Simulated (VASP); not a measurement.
# YP (P1) in VASP: further runs, part 2 of 2

VASP 6.6.1. Earlier steps stand in the parts before.

## (3) Single point, PBE

Input file INCAR:

```
SYSTEM = YP
ALGO = Normal ; EDIFF = 1E-7
ENCUT = 520 ; GGA = PE
ISIF = 2 ; ISMEAR = -1
LASPH = .TRUE. ; LCHARG = .FALSE.
LREAL = .FALSE. ; LWAVE = .FALSE.
NBANDS = 24 ; NELM = 100
PREC = Accurate ; SIGMA = 0.1
```

Input file KPOINTS:

```
k-points
0
G
  4 4 3
  0 0 0
```

Input file POSCAR:

```
YP
1.0
   -2.9137400000      0.0502210000      2.8119020000
    2.7034320000     -0.0226220000      2.6015940000
   -0.0728430000      5.5986650000      0.0275990000
P Y
2 2
Direct
    0.9883376043      1.0250109051      0.0317871303
    0.4853939788      0.4453002125      0.5677140194
    1.0016413268      0.0193010479      0.4909692220
    0.4780638348      0.5279979439      0.0212349776
```

Potentials or basis: VASP PAW PBE potentials, release 64 (P, Y_sv).

On the command line:

```
cat potpaw_PBE.64/P/POTCAR potpaw_PBE.64/Y_sv/POTCAR > POTCAR
mpirun -np 1 vasp_std > vasp.out
```

It took 87 s on 1 thread of Intel Xeon Platinum 8259CL at 2.50GHz (Skylake/Cascade Lake), shared host; peak memory 0.21 GiB.

Results (log left out):

- Free energy: -29.2562 eV
- Pressure: 10.1 GPa
- Largest force: 2.733 eV/Å
- Band gap on the k mesh: 0.19 eV (least direct gap 0.37 eV)

Forces on the atoms (eV/Å):
```
P    0.021 -1.024 -0.318
P    0.679 -1.941  1.801
Y   -0.404  1.919 -1.760
Y   -0.297  1.046  0.278
```

Stress tensor (GPa, compression positive):
```
 4.74  2.40  2.42
 2.40 10.84  1.32
 2.42  1.32 14.79
```

Levels at points of the mesh, in eV from the valence-band top:
| k point | band 13 | band 14 | band 15 | band 16 | band 17 | band 18 | band 19 | band 20 |
| --- | --- | --- | --- | --- | --- | --- | --- | --- |
| (0.00, 0.00, 0.00) | -1.10 | -0.42 | -0.16 | 0.00 | 0.37 | 1.46 | 1.66 | 2.54 |
| (0.50, 0.00, 0.00) | -2.13 | -2.01 | -1.68 | -1.32 | 2.43 | 2.91 | 3.22 | 3.48 |
| (0.00, 0.50, 0.00) | -2.48 | -2.32 | -2.17 | -1.37 | 2.10 | 2.69 | 2.93 | 3.21 |
| (0.50, 0.50, 0.00) | -1.78 | -1.60 | -0.88 | -0.70 | 0.29 | 0.62 | 3.46 | 3.66 |

Caveat: the cell stands under pressure; an odd mesh through Γ misses points on the zone boundary, where band edges can lie; forces of over 1 eV/Å act on the atoms, so gaps and moduli don't describe the material at rest.

## (4) Single point, PBE

Input file INCAR:

```
PREC = Accurate
ENCUT = 520
EDIFF = 1E-6
ISMEAR = -1
SIGMA = 0.1
LREAL = False
LASPH = True
NELM = 100
ALGO = Normal
ISIF = 2
LWAVE = False
LCHARG = True
GGA = PE
LELF = True
LVHAR = True
NBANDS = 24
```

Input file KPOINTS:

```
Automatic mesh
0
Gamma
  4 4 3
```

Input file POSCAR:

```
YP
1.0
   -2.9137400000      0.0502210000      2.8119020000
    2.7034320000     -0.0226220000      2.6015940000
   -0.0728430000      5.5986650000      0.0275990000
P Y
2 2
Direct
    1.0320012398      1.0582782039      0.0180232672
    0.4773428893      0.4344065514      0.5661834576
    1.0013004622      0.0140228100      0.4922848417
    0.4659977072      0.5254814176      0.0252477278
```

Potentials or basis: VASP PAW PBE potentials, release 64 (P, Y_sv).

On the command line:

```
cat potpaw_PBE.64/P/POTCAR potpaw_PBE.64/Y_sv/POTCAR > POTCAR
mpirun -np 1 vasp_std > vasp.out
```

OUTCAR:

```text
PREC = Accurate
   ENCUT = 520
   EDIFF = 1E-6
   ISMEAR = -1
   LREAL = False
   LASPH = True
   NELM = 100
   ISIF = 2
   GGA = PE

 ion  position               nearest neighbor table
   1  0.032  0.058  0.018-   4 2.44   3 2.66   4 2.71   4 2.94   3 2.95   4 2.98
   2  0.477  0.434  0.566-   3 2.48   4 2.59   3 2.71   3 3.00   3 3.01   4 3.05
   3  0.001  0.014  0.492-   2 2.48   1 2.66   2 2.71   1 2.95   2 3.00   2 3.01   4 3.69   4 3.70
                             4 3.84   4 3.99   4 4.00   4 4.06   4 4.06   4 4.14
   4  0.466  0.525  0.025-   1 2.44   2 2.59   1 2.71   1 2.94   1 2.98   2 3.05   3 3.69   3 3.70
                             3 3.84   3 3.99   3 4.00   3 4.06   3 4.06   3 4.14

  LATTYP: Found a triclinic cell.
 ALAT       =     5.4176498689
 B/A-ratio  =     0.7474813158
 C/A-ratio  =     1.2371793802
 COS(alpha) =     0.0003026627
 COS(beta)  =     0.3809662327
 COS(gamma) =     0.7218283823

  Lattice vectors:

 A1 = (   0.2103080000,  -0.0275990000,  -5.4134960000)
 A2 = (   2.9137400000,  -0.0502210000,  -2.8119020000)
 A3 = (  -2.6305890000,  -5.5760430000,  -2.6291930000)

Analysis of symmetry for initial positions (statically):
=====================================================================
[... 178 lines left out ...]
 cond. band min:       5.1276767831   @ k =   0.0000   0.0000   0.0000
 fundamental gap:      0.2473848204
 Fermi energy:         5.1206217950

 k-point     1 :       0.0000    0.0000    0.0000
  band No.  band energies     occupation
      1     -36.8262      2.00000
      2     -36.7441      2.00000
      3     -17.0678      2.00000
      4     -16.9414      2.00000
      5     -16.8425      2.00000
      6     -16.8115      2.00000
[... 637 lines left out ...]
     23      10.0351      0.00000
     24      10.6652      0.00000

 [... further k-points ...]

------------------------ aborting loop because EDIFF is reached ----------------------------------------

  FORCE on cell =-STRESS in cart. coord.  units (eV):
  Direction    XX          YY          ZZ          XY          YZ          ZX
  --------------------------------------------------------------------------------------
  -------------------------------------------------------------------------------------
  Total        2.3755946      4.2910518     11.6965569      1.2142350      0.4214160      1.3400102
  in kB       44.7865061     80.8981546    220.5123394     22.8916776      7.9448538     25.2628860
  external PRESSURE =     115.3990000 kB  Pullay stress =       0.0000000 kB

 VOLUME and BASIS-vectors are now :
 -----------------------------------------------------------------------------
  energy-cutoff  :      520.00
  volume of cell :       84.98
      direct lattice vectors                 reciprocal lattice vectors
    -2.913740000  0.050221000  2.811902000    -0.171398452 -0.003107889  0.178080728
     2.703432000 -0.022622000  2.601594000     0.185229733  0.001463940  0.191912009
    -0.072843000  5.598665000  0.027599000     0.002285914  0.178647802 -0.000821974

 POSITION                                       TOTAL-FORCE (eV/Angst)
 -----------------------------------------------------------------------------------
      0.06300      0.10119      0.24210         0.471499     -0.255213     -3.022889
     -0.25771      3.18402      2.48802         0.550161     -1.786248      2.460525
     -0.00174      2.75589      0.05372        -0.260030      1.334183     -2.072598
      0.06097      0.15287      2.67813        -0.761630      0.707278      2.634961
 -----------------------------------------------------------------------------------
    total drift:                                0.000299     -0.000374     -0.000052

  FREE ENERGIE OF THE ION-ELECTRON SYSTEM (eV)
  ---------------------------------------------------
  free  energy   TOTEN  =       -28.8730846174 eV

  energy  without entropy=      -28.8607019356  energy(sigma->0) =      -28.86689328
```

It took 60 s on 1 thread of Intel Xeon Platinum 8259CL at 2.50GHz (Skylake/Cascade Lake), shared host; peak memory 0.21 GiB.

Results:

| Item | Value |
| --- | --- |
| Free energy | -28.8731 eV |
| Pressure | 11.5 GPa |
| Largest force | 3.090 eV/Å |

Forces in eV/Å, atoms in the order of the input:
```
P    0.471 -0.255 -3.023
P    0.550 -1.786  2.461
Y   -0.260  1.334 -2.073
Y   -0.762  0.707  2.635
```

Caveat: the k points lie up to 0.42 Å⁻¹ apart; forces of over 1 eV/Å act on the atoms, so gaps and moduli don't describe the material at rest.

## (5) Molecular dynamics, PBE

Input file INCAR:

```
  PREC = Accurate
  ENCUT = 520
  EDIFF = 1E-5
  ISMEAR = -1
  SIGMA = 0.1
  LREAL = F
  LASPH = T
  NELM = 100
  ALGO = Normal
  ISIF = 2
  LWAVE = F
  LCHARG = F
  GGA = PE
  IBRION = 0
  NSW = 30
  POTIM = 1.0
  TEBEG = 2000.0
  TEEND = 2000.0
  ISYM = 0
  NELMIN = 4
  RANDOM_SEED = 48371 0 0
  MDALGO = 1
  ANDERSEN_PROB = 0.0
```

KPOINTS is that of step 4.

Input file POSCAR:

```
YP
1.0
   -2.9137400000      0.0502210000      2.8119020000
    2.7034320000     -0.0226220000      2.6015940000
   -0.0728430000      5.5986650000      0.0275990000
P Y
2 2
Direct
    0.9124020000      0.9656800000      0.0414310000
    0.5144370000      0.5035060000      0.5406420000
    0.9959930000      0.0187360000      0.4995590000
    0.5000490000      0.5289550000      0.0187170000
```

On the command line:

```
cat potpaw_PBE.64/P/POTCAR potpaw_PBE.64/Y_sv/POTCAR > POTCAR
mpirun -np 1 vasp_std > vasp.out
```

It took 11 min on 1 thread of Intel Xeon Platinum 8259CL at 2.50GHz (Skylake/Cascade Lake), shared host; peak memory 0.26 GiB.

Step by step:
```csv
step,potential energy change (eV),largest force (eV/Å),pressure (GPa),volume (Å³),temperature (K)
1,0.0000,5.2828,12.36,84.98,2030
2,-0.0297,5.1193,12.26,84.98,2106
3,-0.0659,4.9229,12.14,84.98,2199
4,-0.1073,4.6949,11.99,84.98,2306
5,-0.1523,4.4410,11.84,84.98,2422
6,-0.1995,4.1692,11.67,84.98,2543
7,-0.2474,3.8838,11.49,84.98,2666
8,-0.2947,3.5905,11.32,84.98,2788
9,-0.3402,3.2941,11.15,84.98,2905
10,-0.3829,2.9989,10.98,84.98,3015
11,-0.4221,2.7081,10.83,84.98,3116
12,-0.4570,2.4239,10.69,84.98,3206
13,-0.4872,2.3957,10.56,84.98,3284
14,-0.5125,2.4772,10.46,84.98,3349
15,-0.5325,2.5535,10.38,84.98,3401
16,-0.5471,2.6238,10.32,84.98,3439
17,-0.5562,2.6872,10.28,84.98,3462
18,-0.5600,2.7430,10.28,84.98,3472
19,-0.5586,2.7901,10.30,84.98,3468
20,-0.5522,2.8278,10.34,84.98,3452
21,-0.5413,2.8554,10.42,84.98,3424
22,-0.5264,2.8728,10.51,84.98,3386
23,-0.5079,2.8803,10.63,84.98,3338
24,-0.4860,2.8782,10.76,84.98,3282
25,-0.4608,2.8666,10.92,84.98,3217
26,-0.4321,2.8456,11.08,84.98,3142
27,-0.3997,2.8154,11.26,84.98,3059
28,-0.3637,2.7758,11.45,84.98,2966
29,-0.3239,2.7614,11.65,84.98,2864
30,-0.2808,2.7383,11.85,84.98,2752
```

Caveat: the k points lie up to 0.42 Å⁻¹ apart.

## (6) Summary

```csv
task,cell,gap on the mesh (eV),pressure (GPa),largest force (eV/Å)
single point,"as given, atomic positions A",0.25,10.6,2.63
single point,"as given, atomic positions B",0.19,10.1,2.73
single point,"as given, atomic positions C",-,11.5,3.09
molecular dynamics,"as given, atomic positions D",-,-,-
```

Alike in all rows: level PBE; potentials or basis VASP PAW PBE potentials, release 64 (P, Y_sv); no spin polarisation; k mesh 4 × 4 × 3; cutoff (eV) 520; smearing fermi-dirac 0.1 eV.

Caveats: some runs use coarse meshes; forces of over 1 eV/Å act on the atoms, so gaps and moduli don't describe the material at rest (at least some runs); the cell stands under pressure (at least some runs); an odd mesh through Γ misses points on the zone boundary, where band edges can lie (at least some runs).

Total energies depend on the potentials used, so only differences within one code and one set of settings carry meaning.
